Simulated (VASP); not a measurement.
# Li2Pt (Fm-3m) in VASP: a series of runs

Runs on Li2Pt. Level: PBEsol. Tasks: single point, relaxation of cell and atoms.

Everything below comes from runs of VASP 6.6.1. Logs are shortened: lines on timing, memory, paths and dates and some standing lists are left out, and cuts for length are marked.

### 1 The cell of the first run

Symmetry: Fm-3m, No. 225, cubic system. The conventional cell has a = 5.864 Å, b = 5.864 Å, c = 5.864 Å, α = 90.00°, β = 90.00°, γ = 90.00°. Within 3.4 Å of Pt (site symmetry m-3m) lie 8 Li at 2.54 Å. Within 3.4 Å of Li (site symmetry -43m) lie 4 Pt at 2.54 Å and 6 Li at 2.93 Å.

### 2 Single point, PBEsol

Input file INCAR:

```
PREC = Accurate
ENCUT = 750
EDIFF = 1E-6
ISMEAR = -1
SIGMA = 0.1
LREAL = F
LASPH = T
NELM = 120
ALGO = Normal
ISIF = 2
LWAVE = F
LCHARG = F
GGA = PS
NBANDS = 15
GGA_COMPAT = F
```

Input file KPOINTS:

```
regular mesh
0
Gamma
  6 6 6
```

Input file POSCAR:

```
Li2Pt
1.0
    0.0000000000      2.9319448420      2.9319448420
    2.9319448420      0.0000000000      2.9319448420
    2.9319448420      2.9319448420      0.0000000000
Pt Li
1 2
Direct
    0.0000000000      0.0000000000      0.0000000000
    0.2500000000      0.2500000000      0.2500000000
    0.7500000000      0.7500000000      0.7500000000
```

Potentials or basis: VASP PAW PBE potentials, release 64 (Pt, Li_sv).

The run is started by

```console
cat potpaw_PBE.64/Pt/POTCAR potpaw_PBE.64/Li_sv/POTCAR > POTCAR
mpirun -np 1 vasp_std > vasp.out
```

OUTCAR:

```text
PREC = Accurate
   ENCUT = 750
   EDIFF = 1E-6
   ISMEAR = -1
   LREAL = F
   LASPH = T
   NELM = 120
   ISIF = 2
   GGA = PS

 ion  position               nearest neighbor table
   1  0.000  0.000  0.000-   3 2.54   3 2.54   3 2.54   2 2.54   3 2.54   2 2.54   2 2.54   2 2.54

   2  0.250  0.250  0.250-   1 2.54   1 2.54   1 2.54   1 2.54
   3  0.750  0.750  0.750-   1 2.54   1 2.54   1 2.54   1 2.54

  LATTYP: Found a face centered cubic cell.
 ALAT       =     5.8638896840

  Lattice vectors:

 A1 = (   0.0000000000,   2.9319448420,   2.9319448420)
 A2 = (   2.9319448420,   0.0000000000,   2.9319448420)
 A3 = (   2.9319448420,   2.9319448420,   0.0000000000)

Analysis of symmetry for initial positions (statically):
=====================================================================
 Subroutine PRICEL returns:
 Original cell was already a primitive cell.

 Routine SETGRP: Setting up the symmetry group for a
 face centered cubic supercell.

 Subroutine GETGRP returns: Found 48 space group operations
 (whereof 48 operations were pure point group operations)
 out of a pool of 48 trial point group operations.

The static configuration has the point symmetry O_h .

Analysis of symmetry for dynamics (positions and initial velocities):
=====================================================================
 Subroutine PRICEL returns:
 Original cell was already a primitive cell.

 Routine SETGRP: Setting up the symmetry group for a
 face centered cubic supercell.

 Subroutine GETGRP returns: Found 48 space group operations
 (whereof 48 operations were pure point group operations)
 out of a pool of 48 trial point group operations.

The dynamic configuration has the point symmetry O_h .

 Subroutine INISYM returns: Found 48 space group operations
 (whereof 48 operations are pure point group operations),
 and found     1 'primitive' translations

----------------------------------------------------------------------------------------

                                     Primitive cell

  volume of cell :      50.4078

  direct lattice vectors                    reciprocal lattice vectors
     0.000000000  2.931944842  2.931944842    -0.170535268  0.170535268  0.170535268
     2.931944842  0.000000000  2.931944842     0.170535268 -0.170535268  0.170535268
     2.931944842  2.931944842  0.000000000     0.170535268  0.170535268 -0.170535268

  length of vectors
     4.146396160  4.146396160  4.146396160     0.295375749  0.295375749  0.295375749
[... 84 lines left out ...]
   PSTRESS=    0.0 pullay stress
   NELECT =      16.0000    total number of electrons
   NUPDOWN=      -1.0000    fix difference up-down
   EMIN   =  10.00;   EMAX   =-10.00  energy-range for DOS
   EFERMI =   0.00;   METHOD = LEGACY
   ISMEAR =    -1;   SIGMA  =   0.10  broadening in eV -4-tet -1-fermi 0-gaus
   EFERMI_NEDOS =   21; number of points for ismear=-14 and -15
   IALGO  =     38    algorithm
   IMIX   =      4    mixing-type and parameters
     AMIX     =   0.40;   BMIX     =  1.00
     AMIX_MAG =   1.60;   BMIX_MAG =  1.00
  volume/ion in A,a.u.               =      16.80       113.39
  Fermi-wavevector in a.u.,A,eV,Ry     =   1.116732  2.110318 16.967700  1.247091
  Thomas-Fermi vector in A             =   2.253349
   LORBIT       =      0    0 simple, 1 ext, 2 COOP (PROOUT), +10 PAW based schemes
   GGA     = PS    functional components
   LHFCALC =     F    Hartree Fock is set to
   AEXX    =    0.0000 exact exchange contribution
   IVDW    =     0    specifies the selected vdW correction
   LEPSILON=     F    determine dielectric tensor
   LRPA    =     F    only Hartree local field effects (RPA)
 non-spin polarized calculation
  energy-cutoff  :      750.00
  volume of cell :       50.41
 maximum number of plane-waves:      2397
 NGX is ok and might be reduce to    40
   NGX = 19   NGY = 19   NGZ = 19

 number of electron      15.9999998 magnetization

 Free energy of the ion-electron system (eV)
  ---------------------------------------------------
  ext. energy  EPLUGINS =         0.00000000
  ---------------------------------------------------
  free energy    TOTEN  =       -11.19533997 eV

  energy without entropy =      -11.18134521  energy(sigma->0) =      -11.18834259

 E-fermi :   2.2122     XC(G=0):  -9.2046

 val. band max:        2.1257980670   @ k =   0.5000   0.5000   0.0000
 cond. band min:       3.0385714963   @ k =   0.5000   0.1667   0.0000
 fundamental gap:      0.9127734293
 Fermi energy:         2.2121882563

 k-point     1 :       0.0000    0.0000    0.0000
  band No.  band energies     occupation
      1     -41.6927      2.00000
      2     -41.6585      2.00000
      3      -2.0232      2.00000
      4       0.5420      2.00000
      5       0.5420      2.00000
      6       0.5420      2.00000
      7       1.4161      1.99930
      8       1.4161      1.99930
      9      10.8205      0.00000
     10      10.8205      0.00000
     11      10.8205      0.00000
     12      12.1207      0.00000
     13      12.1207      0.00000
     14      12.1207      0.00000
[... 257 lines left out ...]
      2     -41.6721      2.00000
      3       0.0427      2.00000
      4       0.8074      2.00000
      5       1.1637      1.99994
      6       1.2159      1.99991
      7       1.5270      1.99789
      8       1.9147      1.90287
      9       4.2846      0.00000
     10       4.9462      0.00000
     11       5.1134      0.00000
     12      11.2344      0.00000
     13      13.3783      0.00000
     14      14.6718      0.00000
     15      15.2654      0.00000

------------------------ aborting loop because EDIFF is reached ----------------------------------------

  FORCE on cell =-STRESS in cart. coord.  units (eV):
  Direction    XX          YY          ZZ          XY          YZ          ZX
  --------------------------------------------------------------------------------------
  -------------------------------------------------------------------------------------
  Total       -0.0076383     -0.0076383     -0.0076383      0.0000000      0.0000000      0.0000000
  in kB       -0.2427791     -0.2427791     -0.2427791      0.0000000      0.0000000      0.0000000
  external PRESSURE =      -0.2427791 kB  Pullay stress =       0.0000000 kB

 VOLUME and BASIS-vectors are now :
 -----------------------------------------------------------------------------
  energy-cutoff  :      750.00
  volume of cell :       50.41
      direct lattice vectors                 reciprocal lattice vectors
     0.000000000  2.931944842  2.931944842    -0.170535268  0.170535268  0.170535268
     2.931944842  0.000000000  2.931944842     0.170535268 -0.170535268  0.170535268
     2.931944842  2.931944842  0.000000000     0.170535268  0.170535268 -0.170535268

 POSITION                                       TOTAL-FORCE (eV/Angst)
 -----------------------------------------------------------------------------------
      0.00000      0.00000      0.00000        -0.000000     -0.000000     -0.000000
      1.46597      1.46597      1.46597         0.000000      0.000000      0.000000
      4.39792      4.39792      4.39792        -0.000000      0.000000     -0.000000
 -----------------------------------------------------------------------------------
    total drift:                               -0.000000     -0.000000      0.000000

  FREE ENERGIE OF THE ION-ELECTRON SYSTEM (eV)
  ---------------------------------------------------
  free  energy   TOTEN  =       -11.1953399717 eV

  energy  without entropy=      -11.1813452095  energy(sigma->0) =      -11.18834259
```

OSZICAR:

```text
N       E                     dE             d eps       ncg     rms          rms(c)
DAV:   1     0.927388393306E+02    0.92739E+02   -0.86911E+03   480   0.138E+03
DAV:   2    -0.330497199417E+01   -0.96044E+02   -0.83821E+02   557   0.274E+02
DAV:   3    -0.111405117138E+02   -0.78355E+01   -0.76663E+01   890   0.507E+01
DAV:   4    -0.112743864272E+02   -0.13387E+00   -0.13364E+00   613   0.875E+00
DAV:   5    -0.112796523956E+02   -0.52660E-02   -0.52657E-02   705   0.123E+00    0.331E+00
DAV:   6    -0.112168263645E+02    0.62826E-01   -0.16118E-01   606   0.321E+00    0.131E+00
DAV:   7    -0.112001807492E+02    0.16646E-01   -0.14093E-02   592   0.960E-01    0.916E-01
DAV:   8    -0.111951003936E+02    0.50804E-02   -0.11461E-02   662   0.929E-01    0.143E-01
DAV:   9    -0.111953291257E+02   -0.22873E-03   -0.83463E-04   711   0.179E-01    0.292E-02
DAV:  10    -0.111953396836E+02   -0.10558E-04   -0.24283E-05   634   0.396E-02    0.148E-02
DAV:  11    -0.111953399717E+02   -0.28802E-06   -0.20230E-06   632   0.103E-02
   1 F= -.11195340E+02 E0= -.11188343E+02  d E =-.139948E-01
```

stdout:

```text
POSCAR found type information on POSCAR PtLi
 POSCAR found :  2 types and       3 ions
 scaLAPACK will be used
 -----------------------------------------------------------------------------
|                                                                             |
|                                                                             |
|     You enforced a specific xc type in the INCAR file but a different       |
|     I HOPE YOU KNOW WHAT YOU ARE DOING!                                     |
|                                                                             |
 -----------------------------------------------------------------------------

 LDA part: xc-table for (Slater+PW92), standard interpolation
 POSCAR, INCAR and KPOINTS ok, starting setup
 FFT: planning ... GRIDC
 FFT: planning ... GRID_SOFT
 FFT: planning ... GRID
 WAVECAR not read
 entering main loop
```

It took 26 s on 1 thread of AMD EPYC 7R43 (Zen 3), shared host; peak memory 0.21 GiB.

What came out:

* Free energy: -11.1953 eV
* Pressure: 0.0 GPa
* Band gap on the k mesh: zero (bands 8 and 9 overlap by 0.01 eV)

Caveat: the PAW data sets were made with another functional, which shifts forces and pressure a little; spin-orbit coupling is left out, which moves the levels of the heavy elements.

### 3 Relaxation of cell and atoms, PBEsol

This run uses another cell than the first one, of 14.17 Å³/atom.

Input file INCAR:

```
SYSTEM = Li2Pt
  PREC = Accurate
  ENCUT = 750
  EDIFF = 1E-7
  ISMEAR = -1
  SIGMA = 0.1
  LREAL = .False.
  LASPH = .True.
  NELM = 120
  ALGO = Normal
  ISIF = 3
  LWAVE = .False.
  LCHARG = .False.
  GGA = PS
  IBRION = 2
  NSW = 80
  EDIFFG = -0.03
  GGA_COMPAT = .False.
  NELMIN = 4
```

Input file KPOINTS:

```
regular mesh
0
Gamma
  6 6 6
  0 0 0
```

Input file POSCAR:

```
Li2Pt
1.0
    0.0000000000      2.7700000000      2.7700000000
    2.7700000000      0.0000000000      2.7700000000
    2.7700000000      2.7700000000      0.0000000000
Pt Li
1 2
Direct
    0.0000000000      0.0000000000      0.0000000000
    0.2500000000      0.2500000000      0.2500000000
    0.7500000000      0.7500000000      0.7500000000
```

Potentials or basis: VASP PAW PBE potentials, release 64 (Pt, Li_sv).

The run is started by

```console
cat potpaw_PBE.64/Pt/POTCAR potpaw_PBE.64/Li_sv/POTCAR > POTCAR
mpirun -np 1 vasp_std > vasp.out
```

Run time: 60 s. Hardware: 1 thread of AMD EPYC 7R43 (Zen 3), shared host; peak memory 0.18 GiB.

It converged, with:

* Free energy: -11.1874 eV
* Relaxed volume: 16.79 Å³/atom
* Relaxed cell: a = 4.145 Å, b = 4.145 Å, c = 4.145 Å, α = 60.00°, β = 60.00°, γ = 60.00°
* Space group after relaxing (to 0.1 Å): Fm-3m (No. 225)
* Energy gained by relaxing: 66.2 meV/atom
* Ionic steps: 4
* Pressure after relaxing: 0.0 GPa
* Band gap on the k mesh: zero (bands 8 and 9 overlap by 0.01 eV)

The path:
| step | energy change (eV) | largest force (eV/Å) | pressure (GPa) | volume (Å³) |
| --- | --- | --- | --- | --- |
| 1 | 0.0000 | 0.0000 | 9.44 | 42.51 |
| 2 | -0.1825 | 0.0000 | 2.19 | 47.85 |
| 3 | -0.1978 | 0.0000 | -0.44 | 50.91 |
| 4 | -0.1986 | 0.0000 | -0.03 | 50.36 |

Final structure:
```
CELL_PARAMETERS angstrom
0.00000 2.93098 2.93098
2.93098 0.00000 2.93098
2.93098 2.93098 0.00000
ATOMIC_POSITIONS crystal
Pt 0.00000 0.00000 0.00000
Li 0.25000 0.25000 0.25000
Li 0.75000 0.75000 0.75000
```

Levels at points of the mesh, in eV from the Fermi level:
```csv
k point,band 5,band 6,band 7,band 8,band 9,band 10,band 11,band 12
"(0.00, 0.00, 0.00)",-1.67,-1.67,-0.80,-0.80,8.61,8.61,8.61,9.91
"(0.50, 0.00, 0.00)",-1.48,-0.60,-0.60,-0.39,-0.09,5.82,5.82,9.73
"(0.50, 0.50, 0.00)",-0.69,-0.69,-0.49,-0.09,1.61,2.96,2.96,7.23
```

Caveat: the volume moved by over 15 % at a fixed basis, so the end points are rough; the PAW data sets were made with another functional, which shifts forces and pressure a little; spin-orbit coupling is left out, which moves the levels of the heavy elements.
